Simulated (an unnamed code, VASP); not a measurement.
# SnS2: VASP beside the unnamed code

Aim: how closely do two programs agree when they are given the same cell, functional and k mesh? The cell is taken from a series of runs on this material, whose earlier steps may have relaxed, scaled, displaced or heated it; both programs get it as it stands.

Main program and level: unnamed code; plane waves, with VASP 6.6.1 beside it; HSE06.

### 1. Starting point

The cell holds 3 atoms: 1 Sn and 2 S. Its edges and angles: a = 3.649 Å, b = 3.649 Å, c = 29.100 Å, α = 90.0°, β = 90.0°, γ = 120.0°. Vacuum lies along c.

As a file:

```cif
data_structure
_symmetry_space_group_name_H-M 'P 1'
_symmetry_Int_Tables_number 1
_cell_length_a 3.6491
_cell_length_b 3.6491
_cell_length_c 29.1000
_cell_angle_alpha 90.000
_cell_angle_beta 90.000
_cell_angle_gamma 120.000
_cell_volume 335.58
loop_
_atom_site_label
_atom_site_type_symbol
_atom_site_fract_x
_atom_site_fract_y
_atom_site_fract_z
_atom_site_occupancy
Sn1 Sn 0.00000 0.00000 0.50000 1
S2 S 0.33333 0.66667 0.55139 1
S3 S 0.66667 0.33333 0.44861 1
```

### 2. VASP: single point, HSE06

A single point takes one fixed geometry, so differences don't come from the geometry; what else differs is listed under the comparison.

Lines of VASP's logs that name or quote its potential files are left out.

The run reads the wave functions of an earlier VASP run, which isn't shown here.

The input, INCAR:

```
SYSTEM = SnS2
PREC = Accurate
ENCUT = 400
EDIFF = 1E-06
NELM = 100
ISMEAR = 0
SIGMA = 0.01
LREAL = .FALSE.
ALGO = Normal
LHFCALC = .TRUE.
AEXX = 0.25
GGA = PE
HFSCREEN = 0.208
LASPH = .TRUE.
NBANDS = 19
PRECFOCK = Fast
LORBIT = 11
LWAVE = .FALSE.
LCHARG = .FALSE.
KPAR = 4
NCORE = 2
ISIF = 2
LDIPOL = .TRUE.
IDIPOL = 3
DIPOL = 0.5 0.5 0.5
LVHAR = .TRUE.
```

The input, POSCAR:

```
SnS2
1.0
    3.6490814796      0.0000000000      0.0000000000
   -1.8245407398      3.1601972618      0.0000000000
    0.0000000000      0.0000000000     29.1000000000
Sn S
1 2
Direct
    0.0000000000      0.0000000000      0.5000000000
    0.3333333333      0.6666666667      0.5513868535
    0.6666666667      0.3333333333      0.4486131465
```

The input, KPOINTS:

```
Automatic mesh
0
Gamma
6 6 1
0 0 0
```

Potentials, in the order of the species: Sn_d and S (PBE family, release 64).

Command:

```sh
$ mpirun -np 8 vasp_std
```

Numbers of over 12 decimals in the logs are rounded to 6 here.

What it wrote:

```text
[banner, memory and clock lines left out]
running    8 mpi-ranks, on    1 nodes
 distrk:  each k-point on    2 cores,    4 groups
 distr:  one band on    2 cores,    1 groups

 POSCAR found type information on POSCAR SnS
 POSCAR found :  2 types and       3 ions
 LDA part: xc-table for (Slater+PW92), standard interpolation
 found WAVECAR, reading the header
 POSCAR, INCAR and KPOINTS ok, starting setup
 FFT: planning ... GRIDC
 FFT: planning ... GRID_SOFT
 FFT: planning ... GRID
 reading WAVECAR
 the WAVECAR file was read successfully
 initial charge from wavefunction
 entering main loop
       N       E                     dE             d eps       ncg     rms          rms(c)
DAV:   1    -0.161862367778E+02   -0.16186E+02   -0.50950E-01   341   0.599E+00    0.154E+00
DAV:   2    -0.161951687308E+02   -0.89320E-02   -0.39552E-02   306   0.115E+00    0.103E+00
DAV:   3    -0.161942813076E+02    0.88742E-03   -0.30936E-03   390   0.387E-01    0.659E-01
DAV:   4    -0.161940264640E+02    0.25484E-03   -0.43773E-04   360   0.152E-01    0.381E-01
DAV:   5    -0.161939432896E+02    0.83174E-04   -0.72715E-05   334   0.741E-02    0.216E-01
DAV:   6    -0.161939171552E+02    0.26134E-04   -0.27178E-05   330   0.431E-02    0.119E-01
DAV:   7    -0.161939123460E+02    0.48092E-05   -0.93622E-06   398   0.226E-02    0.677E-02
DAV:   8    -0.161939137961E+02   -0.14501E-05   -0.21023E-06   307   0.115E-02    0.404E-02
DAV:   9    -0.161939164642E+02   -0.26682E-05   -0.95449E-07   315   0.800E-03    0.236E-02
DAV:  10    -0.161939193729E+02   -0.29087E-05   -0.42859E-07   299   0.533E-03    0.137E-02
DAV:  11    -0.161939220406E+02   -0.26677E-05   -0.23975E-07   304   0.386E-03    0.806E-03
DAV:  12    -0.161939242108E+02   -0.21702E-05   -0.14230E-07   285   0.291E-03    0.480E-03
DAV:  13    -0.161939261481E+02   -0.19373E-05   -0.93948E-08   296   0.219E-03    0.295E-03
DAV:  14    -0.161939276678E+02   -0.15197E-05   -0.60739E-08   280   0.166E-03    0.190E-03
DAV:  15    -0.161939290018E+02   -0.13340E-05   -0.43900E-08   280   0.128E-03    0.131E-03
DAV:  16    -0.161939300414E+02   -0.10396E-05   -0.30857E-08   272   0.995E-04    0.964E-04
DAV:  17    -0.161939309455E+02   -0.90413E-06   -0.23921E-08   280   0.777E-04
   1 F= -.16193931E+02 E0= -.16193931E+02  d E =-.514727E-12
```

OUTCAR, selected parts (step 2):

```text
ion  position               nearest neighbor table
   1  0.000  0.000  0.500-   2 2.58   3 2.58   2 2.58   3 2.58   3 2.58   2 2.58
   2  0.333  0.667  0.551-   1 2.58   1 2.58   1 2.58
   3  0.667  0.333  0.449-   1 2.58   1 2.58   1 2.58

  LATTYP: Found a hexagonal cell.
 ALAT       =     3.6490814796
 C/A-ratio  =     7.9746095456

 Subroutine GETGRP returns: Found 12 space group operations
 (whereof 12 operations were pure point group operations)

The static configuration has the point symmetry D_3d.

 Found      7 irreducible k-points:

   k-points           NKPTS =      7   k-points in BZ     NKDIM =     36   number of bands    NBANDS=     19

   dimension x,y,z NGX =    24 NGY =   24 NGZ =  192
   dimension x,y,z NGXF=    48 NGYF=   48 NGZF=  384

   ENCUT  =  400.0 eV  29.40 Ry    5.42 a.u.   5.95  5.95 47.45*2*pi/ulx,y,z

   NELECT =      26.0000    total number of electrons

 k-points in reciprocal lattice and weights: Automatic mesh
   0.00000000  0.00000000  0.00000000       0.028
   0.16666667  0.00000000  0.00000000       0.167
   0.33333333  0.00000000  0.00000000       0.167
   0.50000000 -0.00000000  0.00000000       0.083
   0.16666667  0.16666667  0.00000000       0.167
   0.33333333  0.16666667  0.00000000       0.333
   0.33333333  0.33333333  0.00000000       0.056

  exchange ACFDT corr.  =         0.00000000  see jH, gK, PRB 81, 115126

 dipolmoment           0.000000      0.000000     -0.000000 electrons x Angstroem

 average (electrostatic) potential at core
       1-104.9190       2 -91.2232       3 -91.2232

 E-fermi :  -4.9916

 k-point     1 :       0.0000    0.0000    0.0000
  band No.  band energies     occupation
    ...
      9      -6.1377      2.00000
     10      -5.5452      2.00000
     11      -5.5452      2.00000
     12      -5.1162      2.00000
     13      -5.1162      2.00000
     14      -1.6385      0.00000
     15      -0.2036      0.00000
     16       1.5283      0.00000
     17       1.5283      0.00000
     18       2.0770      0.00000
    ...

 k-point     2 :       0.1667    0.0000    0.0000
  band No.  band energies     occupation
    ...
      9      -7.3137      2.00000
     10      -6.2434      2.00000
     11      -6.2187      2.00000
     12      -5.9684      2.00000
     13      -5.0378      2.00000
     14      -1.1197      0.00000
     15       0.6659      0.00000
     16       1.6538      0.00000
     17       2.1512      0.00000
     18       2.3721      0.00000
    ...

 k-point     3 :       0.3333    0.0000    0.0000
  band No.  band energies     occupation
    ...
      9      -9.1288      2.00000
     10      -7.3507      2.00000
     11      -7.1054      2.00000
     12      -5.7454      2.00000
     13      -5.2262      2.00000
     14      -2.1112      0.00000
     15       0.8987      0.00000
     16       2.1024      0.00000
     17       2.7318      0.00000
     18       3.0672      0.00000
    ...

  Total       -0.4409451     -0.4409451     -1.5258164     -0.0000000      0.0000000      0.0000000
  in kB       -2.1052531     -2.1052531     -7.2848754     -0.0000000      0.0000000      0.0000000
  external PRESSURE =      -3.8317939 kB  Pullay stress =       0.0000000 kB

  energy-cutoff  :      400.00
  volume of cell :      335.58
      direct lattice vectors                 reciprocal lattice vectors
     3.649081480  0.000000000  0.000000000     0.274041565  0.158217971  0.000000000
    -1.824540740  3.160197262  0.000000000     0.000000000  0.316435943  0.000000000
     0.000000000  0.000000000 29.100000000     0.000000000  0.000000000  0.034364261

 POSITION                                       TOTAL-FORCE (eV/Angst)
 -----------------------------------------------------------------------------------
      0.00000      0.00000     14.55000         0.000000      0.000000      0.000000
     -0.00000      2.10680     16.04536         0.000000      0.000000     -0.497461
      1.82454      1.05340     13.05464        -0.000000      0.000000      0.497461
 -----------------------------------------------------------------------------------
    total drift:                                0.000000     -0.000000     -0.000000

  FREE ENERGIE OF THE ION-ELECTRON SYSTEM (eV)
  ---------------------------------------------------
  free  energy   TOTEN  =       -16.1939309455 eV

  energy  without entropy=      -16.1939309455  energy(sigma->0) =      -16.19393095

 vacuum level on the upper side and lower side of the slab         2.279         2.279

 total charge
# of ion       s       p       d       tot
------------------------------------------
    1        0.998   1.039  10.153  12.190
    2        1.357   2.347   0.000   3.704
    3        1.357   2.347   0.000   3.704
--------------------------------------------------
tot          3.712   5.733  10.153  19.598

[... 3 further parts left out ...]
```

### 3. The unnamed code: single point, HSE06

The unnamed code runs on its PAW soft_1 files.

The same cell, functional and mesh now go to the unnamed code, which takes its cutoff from its data sets.

The input, input.yaml:

```yaml
crystal:
  lattice:
    - [3.6490814796, 0.0, 0.0]
    - [-1.8245407398, 3.1601972618, 0.0]
    - [0.0, 0.0, 29.1]
  atoms:
    - { symbol: Sn, position: [0.0, 0.0, 0.5] }
    - { symbol: S, position: [0.3333333333, 0.6666666667, 0.5513868535] }
    - { symbol: S, position: [0.6666666667, 0.3333333333, 0.4486131465] }
  periodic: [true, true, false]
kpoints:
  mp_grid: { grid: [6, 6, 1] }
  band_path:
    path:
      - [0.0, 0.0, 0.0]
      - [0.5, 0.0, 0.0]
      - [0.3333333333, 0.3333333333, 0.0]
      - [0.15, 0.0, 0.0]
    npoints: 1
hamiltonian:
  xc: hse06
  pseudopotentials: { kind: paw, paw: { folder: soft_1 } }
scf:
  occupations: { method: fixed }
  n_extra_bands: 5
output:
  eigenvalues: true
```

Command:

```sh
$ dft run input.yaml --threads 8 --pin off --max-ram 17510MiB --backend cpu --events-out ev --progress --plain --runs-dir out
```

What it wrote:

```text
scf.n_extra_bands = 5 over 13 filled bands (N_el = 26.0): the run solves 18 bands
Engine: dft, aarch64-unknown-linux-gnu
Pseudopotentials: kind: paw
Pseudopotential: Sn, paw, valence charge 14, recommended cutoff 420 eV (normal), soft_1/Sn.paw
Pseudopotential: S, paw, valence charge 6, recommended cutoff 420 eV (normal), soft_1/S.paw
Functional definition: HSE06
  parameter a = 0.25
  parameter omega = 0.11/bohr
  exchange = pbe_x - a*pbe_x_sr(omega) + a*exact_x_sr(omega)
  correlation = pbe_c
davidson cushion auto → on  (no smearing: the cushion is to keep the highest requested band from converging to the state above it; pin scf.eigensolver.cushion to override)
Crystal: 3 atoms, lattice volume = 335.576 Å³
Basis set: ecut = 420 eV, 6469 PW (Γ)
Bands: 18, of which v1, the nominal top of the filled ones, is band 13 counted from 1 (12 counted from 0)
Symmetry: 12 space group operations
Space group: P-3m1 (ITA 164), of the structure as read, at distance tolerance 6.9e-5 Å
k-points: 7 of 36
Non-local potential: Sn, projectors of the file, l = 0: 2, l = 1: 2, l = 2: 2, l = 3: 1
Non-local potential: S, projectors of the file, l = 0: 2, l = 1: 2, l = 2: 1
PAW form: soft (Blöchl's): semilocal exchange-correlation on the pseudo side does not see the compensation charge
PAW frozen core: Sn, regenerated for the run's functional, and the local potential with it (the file was generated under x = pbe(κ = 0.804, μ = 0.219515), c = pbe(β = 0.066725))
PAW frozen core: S, regenerated for the run's functional, and the local potential with it (the file was generated under x = pbe(κ = 0.804, μ = 0.219515), c = pbe(β = 0.066725))
PAW one-centre angular grid: Sn, 590 points (default); XC on 64 Gauss nodes
PAW one-centre angular grid: S, 110 points (default); XC on 64 Gauss nodes
Initial density: superposition of atomic densities (neutral atoms: chi_scale 0, normalization atom)
Initial wavefunctions: pseudopotential atomic-orbital guess
Functional: x = pbe(κ = 0.804, μ = 0.219515), c = pbe(β = 0.066725), warm-up for x = pbe(κ = 0.804, μ = 0.219515) + 0.25 (exact − pbe) at short range (hse, ω = 0.207870 Å⁻¹), c = pbe(β = 0.066725); HSE06 as pw.x's `hse` composes it (authors' and Libxc's form: `xc: wpbeh`)
iter 1 solved again at ethr=7.12e-3 eV; its pass at ethr=1.00e-1 eV (dr2=1.85e0 eV) is discarded
SCF iter   1: F=—  HF=-7830.028256 eV  |F-HF|=—  |Δ(HF+E_count)|=         —  Δρ=1.82e-2  dr2=1.78e0  ethr=7.12e-3  ⟨swp⟩=4.4  Hψ=749  notcnv=0
preconditioner: auto → none  [insulator: Δε(μ)=2.019 eV  Ē_g=16.041 eV  n_scr=16 (ndim 8)  ℏωp=10.3 eV  f_vac=0.759]
SCF iter   2: F=—  HF=-7829.633403 eV  |F-HF|=—  |Δ(HF+E_count)|=   3.95e-1  Δρ=8.89e-3  dr2=4.62e-1  ethr=6.86e-3  ⟨swp⟩=4.1  Hψ=371  notcnv=0  defer=1
SCF iter   3: F=—  HF=-7829.541086 eV  |F-HF|=—  |Δ(HF+E_count)|=   9.23e-2  Δρ=4.37e-3  dr2=6.40e-2  ethr=1.78e-3  ⟨swp⟩=4.1  Hψ=357  notcnv=0  defer=1
SCF iter   4: F=—  HF=-7829.534473 eV  |F-HF|=—  |Δ(HF+E_count)|=   6.61e-3  Δρ=1.92e-3  dr2=7.41e-3  ethr=2.46e-4  ⟨swp⟩=3.3  Hψ=326  notcnv=0  defer=1
iter 5 solved again at ethr=7.71e-7 eV; its pass at ethr=2.85e-5 eV (dr2=2.00e-4 eV) is discarded
SCF iter   5: F=-7829.535138 eV  HF=-7829.535185 eV  |F-HF|=4.70e-5  |Δ(HF+E_count)|=   7.12e-4  Δρ=2.43e-4  dr2=2.01e-4  ethr=7.71e-7  ⟨swp⟩=5.6  Hψ=781  notcnv=0  defer=2
SCF 1 stopped early in 5 iterations: F = -7829.535138 eV  dr2 = 2.01e-4
  greatest PAW one-centre occupation: 0.993 electrons in one spin orbital (limit 2), on the Sn atom at site 0 (counted from 0), in its partial waves of l = 2
Initial density: handed on by an earlier stage of this run
Initial wavefunctions: those handed on with the density
Functional: x = pbe(κ = 0.804, μ = 0.219515) + 0.25 (exact − pbe) at short range (hse, ω = 0.207870 Å⁻¹), c = pbe(β = 0.066725); HSE06 as pw.x's `hse` composes it (authors' and Libxc's form: `xc: wpbeh`)
Exchange kernel: α = 0.2500, screened, ω = 0.2079 Å⁻¹, Wigner–Seitz truncation, v(0) = 1046.3986 eV·Å³, q-mesh 6×6×1, nearest image of the exchange supercell L = 21.89 Å, pair-density grid 15×15×120, without the augmentation charges, whose exchange is taken in its separable form by FFT convolution over the k-point mesh (sized by the pseudopotential files, 24×24×200 at the most), smooth part of the exact exchange by density-matrix convolution
Frozen-core exchange: fock
SCF iter   1: F=—  HF=-7834.742491 eV  |F-HF|=—  |Δ(HF+E_count)|=         —  Δρ=2.43e-3  dr2=1.71e-2  ethr=7.72e-6  ⟨swp⟩=11.6  Hψ=711  notcnv=0
preconditioner: auto → none  [insulator: Δε(μ)=2.342 eV  Ē_g=11.697 eV  n_scr=16 (ndim 8)  ℏωp=8.1 eV  f_vac=0.765]
SCF iter   2: F=—  HF=-7834.737291 eV  |F-HF|=—  |Δ(HF+E_count)|=   5.20e-3  Δρ=4.88e-4  dr2=1.84e-3  ethr=7.72e-6  ⟨swp⟩=4.4  Hψ=440  notcnv=0
SCF iter   3: F=—  HF=-7834.745845 eV  |F-HF|=—  |Δ(HF+E_count)|=   8.55e-3  Δρ=4.48e-4  dr2=4.22e-4  ethr=2.83e-6  ⟨swp⟩=4.6  Hψ=500  notcnv=0
SCF iter   4: F=—  HF=-7834.745692 eV  |F-HF|=—  |Δ(HF+E_count)|=   1.52e-4  Δρ=3.51e-5  dr2=1.96e-5  ethr=1.47e-6  ⟨swp⟩=3.0  Hψ=315  notcnv=0
SCF iter   5: F=-7834.745849 eV  HF=-7834.745851 eV  |F-HF|=1.91e-6  |Δ(HF+E_count)|=   1.58e-4  Δρ=4.84e-5  dr2=4.49e-6  ethr=8.47e-9  ⟨swp⟩=6.9  Hψ=613  notcnv=0  defer=9
SCF 2 stopped early in 5 iterations: F = -7834.745849 eV  dr2 = 4.49e-6
  greatest PAW one-centre occupation: 0.994 electrons in one spin orbital (limit 2), on the Sn atom at site 0 (counted from 0), in its partial waves of l = 2
hybrid outer 1: dexx = +1.002e-2 eV, tail = 3.25e-5 eV
Exchange kernel: α = 0.2500, screened, ω = 0.2079 Å⁻¹, Wigner–Seitz truncation, v(0) = 1046.3986 eV·Å³, q-mesh 6×6×1, nearest image of the exchange supercell L = 21.89 Å, pair-density grid 15×15×120, without the augmentation charges, whose exchange is taken in its separable form by FFT convolution over the k-point mesh (sized by the pseudopotential files, 24×24×200 at the most), smooth part of the exact exchange by density-matrix convolution
Frozen-core exchange: fock
SCF iter   1: F=—  HF=-7834.745567 eV  |F-HF|=—  |Δ(HF+E_count)|=         —  Δρ=1.49e-5  dr2=8.59e-7  ethr=6.26e-7  ⟨swp⟩=3.4  Hψ=301  notcnv=0
preconditioner: auto → none  [insulator: Δε(μ)=2.363 eV  Ē_g=11.706 eV  n_scr=16 (ndim 8)  ℏωp=8.1 eV  f_vac=0.766]
SCF iter   2: F=—  HF=-7834.745567 eV  |F-HF|=—  |Δ(HF+E_count)|=   7.37e-7  Δρ=7.83e-6  dr2=2.58e-7  ethr=2.98e-9  ⟨swp⟩=5.4  Hψ=514  notcnv=0  defer=2
iter 3 solved again at ethr=6.25e-11 eV; its pass at ethr=9.17e-10 eV (dr2=1.62e-8 eV) is discarded
SCF iter   3: F=-7834.745567 eV  HF=-7834.745567 eV  |F-HF|=9.69e-10  |Δ(HF+E_count)|=   5.48e-8  Δρ=2.92e-6  dr2=1.83e-8  ethr=6.25e-11  ⟨swp⟩=3.9  Hψ=616  notcnv=0  defer=2
SCF 3 converged in 3 iterations: F = -7834.745567 eV  dr2 = 1.83e-8
hybrid outer 2: dexx = +5.357e-7 eV, tail = 5.61e-8 eV, Δε = 1.32e-3 eV (about 8.14e-5 eV left of the loop's levels)
NSCF: frozen V_eff on 4 k-points
hybrid SCF converged: 2 outer / 8 inner (+5 warm-up), last move |dexx| = 5.36e-7 eV, tail = 5.61e-8 eV
Stability not checked: this state was not tested for a lower state beside it, because the functional holds exact exchange (a hybrid, or Hartree-Fock), whose exchange loop this test does not read (fock_operator; see scf.lower_state_search)
Free energy (F): -7834.745567 eV
Frozen-core exchange: fock
Harris-Foulkes:  -7834.745567 eV  (|F-HF|=9.69e-10)
Internal energy: -7834.745567 eV  (E = F + TS)
E sigma→0 (E₀):  -7834.745567 eV
Fermi energy:    -7.346773 eV
--- Per-component energies (eV) ---
  E_band       = -502.249811
  E_kinetic    = 377.173765
  E_local      = -32906.769689  (includes V_loc(G=0)·N_el)
  E_nonlocal   = 211.080757
  E_hartree    = 16224.160029
  E_xc         = -242.770698
  E_vxc        = -196.185042  (∫ρ·V_xc dr)
  E_exx        = -59.027391  (= α·E_x^exact, valence–valence)
  E_paw        = -5594.776811  (= ΣΔE_a)
  E_vpaw       = -317.811247  (= ΣTr[D̂ρ^β])
  E_aug_tail   = 0.000302  (compensation charges beyond the density's cutoff)
  E_ewald      = 14156.111991
  E_core_change = 0.072179  (= ΣΔE_core)
  E_smearing   = -0.000000  (= −TS)
  E_closure    = -0.000000  (closes the sum)
  Σ components = -7834.745567   (vs F -7834.745567, Δ=-9.09e-13)
--- Band table (eV; the first three rows and the last of 7) ---
  k-point 0: bands = [... 9 lower, -7.8570, -7.8570, -7.4252, -7.4252, -3.9666, -2.5213, -0.7863, -0.7863, ... 1 higher]
  k-point 1: bands = [... 9 lower, -8.5551, -8.5253, -8.2724, -7.3468, -3.4339, -1.6536, -0.6631, -0.1630, ... 1 higher]
  k-point 2: bands = [... 9 lower, -9.6536, -9.4180, -8.0462, -7.5346, -4.4164, -1.4243, -0.2095, 0.4193, ... 1 higher]
  k-point 6: bands = [... 9 lower, -11.2759, -10.8295, -8.1580, -8.1580, -3.8135, -0.2412, -0.2412, 1.4598, ... 1 higher]
  the weakly bound empty levels are not read free of the cell's end (exact_exchange)
```

Run time: 21 s. Hardware: 8 threads of Arm Neoverse V2, shared host; peak memory 4.2 GiB.

The column dr2 measures how far the density is from self-consistency, as an energy; F and HF (Harris–Foulkes) agree once it is small.

### 4. Differences

Known differences besides the potentials themselves: exact exchange at q = 0 is treated differently, which shows on coarse meshes; VASP keeps PBE cores, the unnamed code makes them for the functional; fixed occupations in the unnamed code, narrow Gaussian smearing in VASP; the unnamed code cuts the interaction across the vacuum, VASP repeats the sheet with a dipole correction (LDIPOL); the cutoff is 420 eV in the unnamed code and 400 eV in VASP; VASP takes a coarser grid for exact exchange (PRECFOCK = Fast). Total energies have different zeros and are not compared.

The two programs side by side:

| quantity | unnamed code | VASP | difference |
| --- | --- | --- | --- |
| gap on the k mesh (eV) | 2.363 | 2.359 | +0.004 |

A gap on the mesh is an upper bound, since the band edges may lie between its points. Where the cell holds vacuum, a pressure given here is an average over it and none of the material.

### 5. Summary of results

```yaml
difference_in_gap_on_the_k_mesh_single_point_hse06: 0.0039 eV
```

What this shows: The difference in gap on the k mesh is 0.0039 eV (single point, HSE06), within the 0.08 eV picked in this series as the mark of a large difference. How closely two codes agree says nothing of how well the functional describes the real material.

[Lines on the potential files, build, host, timing and source positions are cut from VASP's logs without a mark.]

[Logs are printed without paths, hosts, clocks, repeated set-up lines and the standing remarks that a program may print on its own settings, such as how far it seeks lower states.]

[Hosts, paths, dates, database ids (printed as entryN), source tags and the programs' standing remarks are cut or masked in the printed files.]

[VASP runs that did not converge can be left out without a line of their own.]
